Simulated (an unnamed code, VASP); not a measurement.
**Cross-check of Ta2CS2 (Ta2CS2 MXene bilayer, AB) between VASP and the unnamed code**

Wanted: the spread between two codes on one cell, functional and k mesh. The cell is taken from a series of runs on this material, whose earlier steps may have relaxed, scaled, displaced or heated it; both programs get it as it stands.

Program: the unnamed code. Level of theory: plane waves, with VASP 6.6.1 beside it; PBE with D3(BJ) and PBE, spin-orbit coupling. Results are calculated unless marked as measured.

## 1. Set-up

The cell holds 10 atoms: 4 S, 4 Ta and 2 C. Cell: a = 3.257 Å, b = 3.257 Å, c = 32.559 Å, α = 90.0°, β = 90.0°, γ = 120.0°. Vacuum lies along c.

## 2. VASP: single point, PBE with D3(BJ)

With cell and atoms fixed, the geometry can't cause a difference; cores, projectors, grids and the points listed under the comparison can.

Lines of VASP's logs that name or quote its potential files are left out.

File INCAR:

```
SYSTEM = Ta2CS2
PREC = Accurate
ENCUT = 520
EDIFF = 1E-06
NELM = 120
ISMEAR = -1
SIGMA = 0.02585
LREAL = .FALSE.
ALGO = Normal
GGA = PE
IVDW = 12
NBANDS = 48
LASPH = .TRUE.
LORBIT = 11
LWAVE = .FALSE.
LCHARG = .FALSE.
ISIF = 2
LDIPOL = .TRUE.
IDIPOL = 3
DIPOL = 0.5 0.5 0.5
LVHAR = .TRUE.
GGA_COMPAT = .FALSE.
NELMDL = -8
KPAR = 2
```

File POSCAR:

```
Ta2CS2
1.0
    3.2567761041      0.0000000000      0.0000000000
   -1.6283880520      2.8204508406      0.0000000000
    0.0000000000      0.0000000000     32.5587924589
S Ta C
4 4 2
Direct
    0.3333333333      0.6666666666      0.2764230280
    0.6666666666      0.3333333333      0.4490268938
    0.6666666666      0.3333333333      0.5509731062
    0.9999999999      1.0000000000      0.7235769720
    0.6666666666      0.3333333333      0.3264197598
    0.3333333333      0.6666666666      0.3991987817
    0.9999999999      1.0000000000      0.6008012183
    0.6666666666      0.3333333333      0.6735802402
    0.9999999999      1.0000000000      0.3627411263
    0.3333333333      0.6666666666      0.6372588737
```

File KPOINTS:

```
Automatic mesh
0
Gamma
18 18 1
0 0 0
```

PAW data sets: S, Ta_pv and C (PBE family, release 64).

The run is started by

```sh
> mpirun -np 2 vasp_std
```

Numbers of over 12 decimals in the logs are rounded to 6 here.

The program printed:

```text
[banner, memory and clock lines left out]
running    2 mpi-ranks, on    1 nodes
 distrk:  each k-point on    1 cores,    2 groups
 distr:  one band on    1 cores,    1 groups

 POSCAR found type information on POSCAR S TaC
 POSCAR found :  3 types and      10 ions
 LDA part: xc-table for (Slater+PW92), standard interpolation
 POSCAR, INCAR and KPOINTS ok, starting setup
 FFT: planning ... GRIDC
 FFT: planning ... GRID_SOFT
 FFT: planning ... GRID
 WAVECAR not read
 entering main loop
       N       E                     dE             d eps       ncg     rms          rms(c)
DAV:   1     0.624238743208E+03    0.62424E+03   -0.39339E+04  4272   0.140E+03
DAV:   2    -0.523883761555E+02   -0.67663E+03   -0.65890E+03  4328   0.349E+02
DAV:   3    -0.995992986967E+02   -0.47211E+02   -0.46369E+02  4408   0.838E+01
DAV:   4    -0.101561374502E+03   -0.19621E+01   -0.19432E+01  4720   0.173E+01
DAV:   5    -0.101627704277E+03   -0.66330E-01   -0.66217E-01  4584   0.304E+00
DAV:   6    -0.101631036241E+03   -0.33320E-02   -0.33301E-02  4848   0.658E-01
DAV:   7    -0.101631177687E+03   -0.14145E-03   -0.14142E-03  4616   0.129E-01
DAV:   8    -0.101631186240E+03   -0.85529E-05   -0.85519E-05  4656   0.296E-02    0.448E+01
DAV:   9    -0.916999798002E+02    0.99312E+01   -0.48289E+01  4248   0.273E+01    0.222E+01
DAV:  10    -0.915305953791E+02    0.16938E+00   -0.40545E+00  4216   0.759E+00    0.679E+00
DAV:  11    -0.914776191113E+02    0.52976E-01   -0.39160E-01  4560   0.314E+00    0.179E+00
DAV:  12    -0.914728332131E+02    0.47859E-02   -0.81033E-02  4464   0.193E+00    0.648E-01
DAV:  13    -0.914709253787E+02    0.19078E-02   -0.27447E-02  4736   0.166E+00    0.388E-01
DAV:  14    -0.914690878172E+02    0.18376E-02   -0.15650E-02  4816   0.122E+00    0.176E-01
[...]
DAV:  21    -0.914692722000E+02   -0.15435E-03   -0.16437E-05  3800   0.134E-02    0.697E-03
DAV:  22    -0.914693388843E+02   -0.66684E-04   -0.73038E-06  3816   0.743E-03    0.454E-03
DAV:  23    -0.914693782396E+02   -0.39355E-04   -0.17796E-06  2912   0.434E-03    0.306E-03
DAV:  24    -0.914693929632E+02   -0.14724E-04   -0.41206E-07  2472   0.291E-03    0.171E-03
DAV:  25    -0.914694041250E+02   -0.11162E-04   -0.43070E-07  2560   0.209E-03    0.166E-03
DAV:  26    -0.914694063040E+02   -0.21790E-05   -0.58430E-08  2288   0.102E-03    0.144E-03
DAV:  27    -0.914694076129E+02   -0.13089E-05   -0.33674E-08  2304   0.643E-04    0.767E-04
DAV:  28    -0.914694084734E+02   -0.86042E-06   -0.42582E-08  2264   0.600E-04
   1 F= -.95237838E+02 E0= -.95235802E+02  d E =-.407024E-02
```

OUTCAR, selected parts (step 2):

```text
ion  position               nearest neighbor table
   1  0.333  0.667  0.276-   5 2.49   5 2.49   5 2.49
   2  0.667  0.333  0.449-   6 2.48   6 2.48   6 2.48
   3  0.667  0.333  0.551-   7 2.48   7 2.48   7 2.48
   4  1.000  0.000  0.724-   8 2.49   8 2.49   8 2.49
   5  0.667  0.333  0.326-   9 2.22   9 2.22   9 2.22   1 2.49   1 2.49   1 2.49   6 3.02   6 3.02
                             6 3.02
   6  0.333  0.667  0.399-   9 2.22   9 2.22   9 2.22   2 2.48   2 2.48   2 2.48   5 3.02   5 3.02
                             5 3.02
   7  1.000  0.000  0.601-  10 2.22  10 2.22  10 2.22   3 2.48   3 2.48   3 2.48   8 3.02   8 3.02
                             8 3.02
   8  0.667  0.333  0.674-  10 2.22  10 2.22  10 2.22   4 2.49   4 2.49   4 2.49   7 3.02   7 3.02
                             7 3.02
   9  1.000  0.000  0.363-   5 2.22   5 2.22   5 2.22   6 2.22   6 2.22   6 2.22
  10  0.333  0.667  0.637-   8 2.22   8 2.22   8 2.22   7 2.22   7 2.22   7 2.22

  LATTYP: Found a hexagonal cell.
 ALAT       =     3.2567761041
 C/A-ratio  =     9.9972461779

 Subroutine GETGRP returns: Found 12 space group operations
 (whereof  6 operations were pure point group operations)

The static configuration has the point symmetry C_3v.
 The point group associated with its full space group is D_3d.

 Found     37 irreducible k-points:

   k-points           NKPTS =     37   k-points in BZ     NKDIM =     37   number of bands    NBANDS=     48

   dimension x,y,z NGX =    24 NGY =   24 NGZ =  250
   dimension x,y,z NGXF=    48 NGYF=   48 NGZF=  500

   ENCUT  =  520.0 eV  38.22 Ry    6.18 a.u.   6.06  6.06 60.54*2*pi/ulx,y,z

   NELECT =      76.0000    total number of electrons

 k-points in reciprocal lattice and weights: Automatic mesh
   0.00000000  0.00000000  0.00000000       0.003
   0.05555556 -0.00000000  0.00000000       0.019
   0.11111111 -0.00000000  0.00000000       0.019
   0.16666667 -0.00000000  0.00000000       0.019
   0.22222222 -0.00000000  0.00000000       0.019
   0.27777778  0.00000000  0.00000000       0.019
   0.33333333  0.00000000  0.00000000       0.019
   0.38888889  0.00000000  0.00000000       0.019
   0.44444444 -0.00000000  0.00000000       0.019
[...]
0.33333333  0.27777778  0.00000000       0.037
   0.33333333  0.33333333  0.00000000       0.006

 dipolmoment           0.000000      0.000000     -0.000000 electrons x Angstroem

 average (electrostatic) potential at core
       1 -90.8362       2 -90.8625       3 -90.8625       4 -90.8362       5 -42.7237
       6 -42.7316       7 -42.7316       8 -42.7237       9 -54.3801      10 -54.3801

 E-fermi :   0.7481

 k-point     1 :       0.0000    0.0000    0.0000
  band No.  band energies     occupation
    ...
     37       0.5075      1.99982
     38       0.5075      1.99982
     39       0.5452      1.99922
     40       0.5531      1.99894
     41       0.5531      1.99894
     42       0.8191      0.12048
     43       2.6095      0.00000
     44       2.6095      0.00000
     45       2.6115      0.00000
     46       2.6115      0.00000
    ...

 k-point     2 :       0.0556   -0.0000    0.0000
  band No.  band energies     occupation
    ...
     35      -0.2369      2.00000
     36      -0.2233      2.00000
     37       0.3171      2.00000
     38       0.4297      1.99999
     39       0.7657      0.67213
     40       0.8025      0.21741
     41       0.9099      0.00381
     42       1.0999      0.00000
     43       2.5884      0.00000
     44       2.6016      0.00000
    ...

 k-point     3 :       0.1111   -0.0000    0.0000
  band No.  band energies     occupation
    ...
     34      -0.7113      2.00000
     35      -0.6152      2.00000
     36      -0.5986      2.00000
     37       0.0623      2.00000
     38       0.1518      2.00000
     39       1.0569      0.00001
     40       1.0897      0.00000
     41       1.2437      0.00000
     42       1.4563      0.00000
     43       2.5775      0.00000
    ...

 Edisp (eV)   -3.76843

  Total       0.00880     0.00880     0.30210     0.00000     0.00000     0.00000
  in kB       0.04715     0.04715     1.61843     0.00000     0.00000     0.00000
  external pressure =        0.57 kB  Pullay stress =        0.00 kB

  energy-cutoff  :      520.00
  volume of cell :      299.07
      direct lattice vectors                 reciprocal lattice vectors
     3.256776104  0.000000000  0.000000000     0.307052118  0.177276623  0.000000000
    -1.628388052  2.820450841  0.000000000     0.000000000  0.354553246  0.000000000
     0.000000000  0.000000000 32.558792459     0.000000000  0.000000000  0.030713670

 POSITION                                       TOTAL-FORCE (eV/Angst)
 -----------------------------------------------------------------------------------
      0.00000      1.88030      9.00000         0.000000      0.000000     -0.040245
      1.62839      0.94015     14.61977         0.000000      0.000000      0.016530
      1.62839      0.94015     17.93902        -0.000000      0.000000     -0.016530
      3.25678      0.00000     23.55879        -0.000000     -0.000000      0.040245
      1.62839      0.94015     10.62783         0.000000      0.000000      0.019341
      0.00000      1.88030     12.99743         0.000000      0.000000     -0.012602
      3.25678      0.00000     19.56136        -0.000000      0.000000      0.012602
      1.62839      0.94015     21.93096        -0.000000      0.000000     -0.019341
      3.25678      0.00000     11.81041         0.000000     -0.000000      0.001416
      0.00000      1.88030     20.74838        -0.000000      0.000000     -0.001416
 -----------------------------------------------------------------------------------
    total drift:                                0.000001      0.000000      0.000000

  FREE ENERGIE OF THE ION-ELECTRON SYSTEM (eV)
  ---------------------------------------------------
  free  energy   TOTEN  =       -95.2378375604 eV

  energy  without entropy=      -95.2337673204  energy(sigma->0) =      -95.23580244

 vacuum level on the upper side and lower side of the slab         6.115         6.115

 total charge
# of ion       s       p       d       tot
------------------------------------------
    1        1.358   2.378   0.000   3.736
    2        1.360   2.380   0.000   3.740
    3        1.360   2.380   0.000   3.740
    4        1.358   2.378   0.000   3.736
    5        0.304   6.249   2.351   8.904
    6        0.304   6.249   2.352   8.905
    7        0.304   6.249   2.352   8.905
    8        0.304   6.249   2.351   8.904
    9        0.871   1.565   0.000   2.436
   10        0.871   1.565   0.000   2.436
--------------------------------------------------
tot          8.394  37.641   9.407  55.442

[... 3 further parts left out ...]
```

## 3. The unnamed code: single point, PBE with D3(BJ)

The unnamed code runs on its default PAW (the set named soft_2) files.

The same cell, functional, mesh and smearing now go to the unnamed code, which takes its cutoff from its data sets.

File input.yaml:

```yaml
crystal:
  lattice:
    - [3.2567761041, 0.0, 0.0]
    - [-1.628388052, 2.8204508406, 0.0]
    - [0.0, 0.0, 32.5587924589]
  atoms:
    - { symbol: S, position: [0.3333333333, 0.6666666667, 0.276423028] }
    - { symbol: Ta, position: [0.6666666667, 0.3333333333, 0.3264197598] }
    - { symbol: C, position: [0.0, 0.0, 0.3627411263] }
    - { symbol: Ta, position: [0.3333333333, 0.6666666667, 0.3991987817] }
    - { symbol: S, position: [0.6666666667, 0.3333333333, 0.4490268938] }
    - { symbol: S, position: [0.6666666667, 0.3333333333, 0.5509731062] }
    - { symbol: Ta, position: [0.0, 0.0, 0.6008012183] }
    - { symbol: C, position: [0.3333333333, 0.6666666667, 0.6372588737] }
    - { symbol: Ta, position: [0.6666666667, 0.3333333333, 0.6735802402] }
    - { symbol: S, position: [0.0, 0.0, 0.723576972] }
kpoints:
  mp_grid: { grid: [18, 18, 1] }
  band_path:
    path: [[0, 0, 0], [0.5, 0, 0], [0.33333333, 0.33333333, 0], [0, 0, 0]]
    npoints: 16
hamiltonian:
  xc: pbe
  dispersion: d3bj
scf:
  occupations: { method: fermi_dirac, width: 0.02585 }
  convergence: { dr2_threshold: 1.0e-10 }
efield:
  axis: 3
  dipole_correction: true
  ramp_position: 0.97
  ramp_width: 0.06
  amplitude: 0
output:
  dos: { projected: true, e_range: [-6, 5] }
  bader: true
  write_potential: true
  write_density: true
  volumetric_format: npy
  elf: true
```

The run is started by

```sh
> dft run input.yaml --threads 4 --pin off --max-ram 6144MiB --backend cpu --events-out ev --progress --plain --runs-dir out
```

The program printed:

```text
Engine: dft, aarch64-unknown-linux-gnu
Pseudopotentials: kind: paw
Pseudopotential: S, paw, valence charge 6, recommended cutoff 420 eV (normal), S.paw
Pseudopotential: Ta, paw, valence charge 13, recommended cutoff 420 eV (normal), Ta.paw
Pseudopotential: C, paw, valence charge 4, recommended cutoff 420 eV (normal), C.paw
Functional definition: PBE
  parameter kappa = 0.804
  parameter beta = 0.066725
  exchange = pbe_x(kappa = kappa, mu = beta*pi^2/3)
  correlation = pbe_c(beta = beta)
Crystal: 10 atoms, lattice volume = 299.071 Å³
Basis set: ecut = 420 eV, 5965 PW (Γ)
Bands: 52, of which v1, the nominal top of the filled ones, is band 42 counted from 1 (41 counted from 0)
Symmetry: 6 space group operations
k-points: 37 of 324 (time reversal used)
Non-local potential: S, projectors of the file, l = 0: 2, l = 1: 2, l = 2: 2
Non-local potential: Ta, projectors of the file, l = 0: 3, l = 1: 2, l = 2: 2, l = 3: 1
Non-local potential: C, projectors of the file, l = 0: 2, l = 1: 2, l = 2: 1
PAW form: soft (Blöchl's): semilocal exchange-correlation on the pseudo side does not see the compensation charge
PAW one-centre angular grid: S, 110 points (default); XC on 64 Gauss nodes
PAW one-centre angular grid: Ta, 590 points (default); XC on 64 Gauss nodes
PAW one-centre angular grid: C, 110 points (default); XC on 64 Gauss nodes
Initial density: superposition of atomic densities (neutral atoms: chi_scale 0, normalization atom), corrected by the library's trained network
Initial wavefunctions: pseudopotential atomic-orbital guess
Functional: x = pbe(κ = 0.804, μ = 0.219515), c = pbe(β = 0.066725)
SCF iter   1: F=—  HF=-43852.304885 eV  |F-HF|=—  |Δ(HF+E_count)|=         —  Δρ=3.38e-3  dr2=2.67e-1  ethr=1.77e-3  p=0.000 e·Å  D=1.20e-13 V/Å  ΔV_dip=-0.00 eV  dr2_dipole=2.21e-7  V_vac-E_F(+/−)=5.70/5.70 eV  ⟨swp⟩=8.9  Hψ=9391  notcnv=0  defer=8
efield: sawtooth ramp at fractional position 0.9700 (set: `efield.ramp_position`, or a place that a band, a saddle search or an elastic batch's reference lends), width 0.0600; the density the first Hamiltonian is built on has a dipole p = 0.000 e·Å; the dipole correction subtracts the counter field D = 1.20e-13 V/Å, which shifts the + side's vacuum level by -0.00 eV against the − side's; the planar-averaged density in the ramp window peaks in size at 2.1e-5 e/Å³
preconditioner: auto → LDOS  [insulator: Δε(μ)=0.061 eV  Ē_g=8.098 eV  σ=0.026 eV  W_gap=0.53  n_scr=22 (ndim 8)  ℏωp=15.5 eV  f_vac=0.458  D(μ)=1.40/eV (n_scr^D=8)  ε∞_Penn≈4.7  β→1.0]
SCF iter   2: F=—  HF=-43852.348388 eV  |F-HF|=—  |Δ(HF+E_count)|=   4.35e-2  Δρ=4.98e-3  dr2=6.02e-1  ethr=3.18e-4  p=0.000 e·Å  D=2.38e-5 V/Å  ΔV_dip=-0.00 eV  dr2_dipole=1.66e-6  V_vac-E_F(+/−)=5.08/5.08 eV  ⟨swp⟩=4.5  Hψ=4017  notcnv=0  defer=146  recentre
SCF iter   3: F=—  HF=-43852.276870 eV  |F-HF|=—  |Δ(HF+E_count)|=   7.15e-2  Δρ=8.71e-4  dr2=1.22e-2  ethr=3.18e-4  p=-0.000 e·Å  D=-8.97e-6 V/Å  ΔV_dip=0.00 eV  dr2_dipole=2.97e-8  V_vac-E_F(+/−)=5.47/5.47 eV  ⟨swp⟩=3.4  Hψ=2845  notcnv=0  defer=146
SCF iter   4: F=—  HF=-43852.277115 eV  |F-HF|=—  |Δ(HF+E_count)|=   2.45e-4  Δρ=2.36e-4  dr2=2.77e-4  ethr=1.45e-5  p=-0.000 e·Å  D=-9.32e-7 V/Å  ΔV_dip=0.00 eV  dr2_dipole=1.81e-9  V_vac-E_F(+/−)=5.39/5.39 eV  ⟨swp⟩=2.2  Hψ=3050  notcnv=0  defer=142
SCF iter   5: F=—  HF=-43852.277129 eV  |F-HF|=—  |Δ(HF+E_count)|=   1.43e-5  Δρ=9.75e-5  dr2=2.51e-5  ethr=3.30e-7  p=0.000 e·Å  D=3.35e-9 V/Å  ΔV_dip=-0.00 eV  dr2_dipole=2.48e-10  V_vac-E_F(+/−)=5.39/5.39 eV  ⟨swp⟩=3.2  Hψ=4101  notcnv=0  defer=142
SCF iter   6: F=—  HF=-43852.277137 eV  |F-HF|=—  |Δ(HF+E_count)|=   7.23e-6  Δρ=6.25e-5  dr2=1.76e-5  ethr=2.99e-8  p=-0.000 e·Å  D=-2.37e-6 V/Å  ΔV_dip=0.00 eV  dr2_dipole=9.66e-11  V_vac-E_F(+/−)=5.39/5.39 eV  ⟨swp⟩=2.2  Hψ=3492  notcnv=0  defer=142
SCF iter   7: F=—  HF=-43852.277133 eV  |F-HF|=—  |Δ(HF+E_count)|=   3.43e-6  Δρ=2.28e-5  dr2=2.34e-6  ethr=2.09e-8  p=-0.000 e·Å  D=-1.94e-7 V/Å  ΔV_dip=0.00 eV  dr2_dipole=6.04e-12  V_vac-E_F(+/−)=5.39/5.39 eV  ⟨swp⟩=2.8  Hψ=3349  notcnv=0  defer=142
SCF iter   8: F=—  HF=-43852.276864 eV  |F-HF|=—  |Δ(HF+E_count)|=   2.69e-4  Δρ=1.60e-6  dr2=1.08e-8  ethr=2.79e-9  p=-0.000 e·Å  D=-1.93e-7 V/Å  ΔV_dip=0.00 eV  dr2_dipole=6.94e-12  V_vac-E_F(+/−)=5.39/5.39 eV  ⟨swp⟩=2.0  Hψ=3210  notcnv=0  defer=142
SCF iter   9: F=—  HF=-43852.276864 eV  |F-HF|=—  |Δ(HF+E_count)|=   1.43e-9  Δρ=4.98e-7  dr2=2.92e-9  ethr=1.29e-11  p=0.000 e·Å  D=9.48e-8 V/Å  ΔV_dip=-0.00 eV  dr2_dipole=6.80e-13  V_vac-E_F(+/−)=5.39/5.39 eV  ⟨swp⟩=3.3  Hψ=4178  notcnv=0  defer=142
SCF iter  10: F=—  HF=-43852.276864 eV  |F-HF|=—  |Δ(HF+E_count)|=  1.46e-11  Δρ=2.12e-7  dr2=3.07e-10  ethr=3.48e-12  p=-0.000 e·Å  D=-1.20e-10 V/Å  ΔV_dip=0.00 eV  dr2_dipole=4.04e-14  V_vac-E_F(+/−)=5.39/5.39 eV  ⟨swp⟩=2.0  Hψ=2526  notcnv=0  defer=142
SCF iter  11: F=-43852.276864 eV  HF=-43852.276864 eV  |F-HF|=1.46e-11  |Δ(HF+E_count)|=  8.73e-11  Δρ=7.15e-8  dr2=6.54e-11  ethr=1.00e-12  p=-0.000 e·Å  D=-2.16e-8 V/Å  ΔV_dip=0.00 eV  dr2_dipole=7.11e-15  V_vac-E_F(+/−)=5.39/5.39 eV  ⟨swp⟩=12.8  Hψ=6971  notcnv=0
SCF 1 converged in 11 iterations: F = -43852.276864 eV  dr2 = 6.54e-11
  greatest PAW one-centre occupation: 0.999 electrons in one spin orbital (limit 2), on the Ta atom at site 1 (counted from 0), in its partial waves of l = 0
NSCF: frozen V_eff on 49 k-points
efield: sawtooth ramp at fractional position 0.9700 (kept from the solve that this one continues, or follows in the run), width 0.0600; the density the first Hamiltonian is built on has a dipole p = -0.000 e·Å; the dipole correction subtracts the counter field D = -2.16e-8 V/Å, which shifts the + side's vacuum level by +0.00 eV against the − side's; the planar-averaged density in the ramp window peaks in size at 5.6e-6 e/Å³
WARN: The output density's exchange-correlation potential varies sharply where the density is thin. Do not read a vacuum level from v_tot or v_xc, or from such a field of the output density. On a cell that repeats whose density bears no net charge and no dipole along the vacuum's axis use v_es (v_loc + v_h of the components); under efield.dipole_correction with no amplitude use v_es + v_field, which holds any externa [...]
SCF converged after 11 iterations
Free energy (F): -43852.276864 eV
Harris-Foulkes:  -43852.276864 eV  (|F-HF|=1.46e-11)
Internal energy: -43852.272747 eV  (E = F + TS)
E sigma→0 (E₀):  -43852.274805 eV
Entropy (-TS):   -0.004118 eV (-0.412 meV/atom)
Fermi energy:    4.368829 eV
Dipole field:    D = 0.000000 V/Å  (p = 0.000000 e·Å, saw-weighted, corrected)
Work function:   Φ+ = 5.3887 eV   Φ− = 5.3887 eV
Levels:          The Fermi level and band energies are counted from a zero that moves with the ramp; work functions are not
--- Per-component energies (eV) ---
  E_band       = -1326.777155
  E_kinetic    = 2074.992860
  E_local      = -95607.743540  (includes V_loc(G=0)·N_el)
  E_nonlocal   = 225.097091
  E_hartree    = 46879.603361
  E_xc         = -1363.672515
  E_vxc        = -1292.067494  (∫ρ·V_xc dr)
  E_paw        = -36186.508874  (= ΣΔE_a)
  E_vpaw       = -486.262743  (= ΣTr[D̂ρ^β])
  E_aug_tail   = 0.000623  (compensation charges beyond the density's cutoff)
  E_efield     = 0.000000  (sawtooth field / dipole correction)
  E_vefield    = 0.000000  (∫n·V_field dr)
  E_ewald      = 40129.727262
  E_disp       = -3.769017  (pairwise vdW)
  E_smearing   = -0.004118  (= −TS)
  E_closure    = -0.000000  (closes the sum)
  Σ components = -43852.276864   (vs F -43852.276864, Δ=0.00e0)
--- Band table (eV; the first three rows and the last of 37) ---
  k-point 0: bands = [... 38 lower, 3.6836, 3.6836, 4.1237, 4.1237, 4.1689, 4.1689, 4.1704, 4.4463, ... 6 higher]
  k-point 1: bands = [... 38 lower, 3.3841, 3.3976, 3.9408, 4.0530, 4.3839, 4.4203, 4.5293, 4.7212, ... 6 higher]
  k-point 2: bands = [... 38 lower, 3.0050, 3.0216, 3.6864, 3.7765, 4.6766, 4.7090, 4.8629, 5.0760, ... 6 higher]
  k-point 36: bands = [... 38 lower, 0.8977, 1.2810, 5.1854, 5.2926, 5.2926, 5.3234, 5.3234, 5.4023, ... 6 higher]
--- Bader charges: 10 sites ---
  site symbol  charge [e]  shift [e]
     0      S     -0.8581     0.0026
     1     Ta      1.8378     0.0044
     2      C     -1.9560     0.0036
     3     Ta      1.8361     0.0044
     4      S     -0.8599     0.0026
     5      S     -0.8599     0.0026
     6     Ta      1.8361     0.0044
     7      C     -1.9560     0.0036
     8     Ta      1.8378     0.0044
     9      S     -0.8580     0.0026
  estimated error of the sums over rays = 6.6e-4 e
```

It took 62 s on 4 threads of Arm Neoverse V1, shared host; peak memory 1.1 GiB.

In the SCF lines HF is the Harris–Foulkes energy and dr2 the Hartree energy of the density residual, in eV; the loop may stop once dr2 is under the threshold and the program's other checks hold. Hψ counts applications of the Hamiltonian.

(Part 1 of 2 ends here.)

[Lines on the potential files, build, host, timing and source positions are cut from VASP's logs without a mark.]

[Logs are printed without paths, hosts, clocks, repeated set-up lines and the standing remarks that a program may print on its own settings, such as how far it seeks lower states.]

[Hosts, paths, dates, database ids (printed as entryN), source tags and the programs' standing remarks are cut or masked in the printed files.]

[VASP runs that did not converge can be left out without a line of their own.]
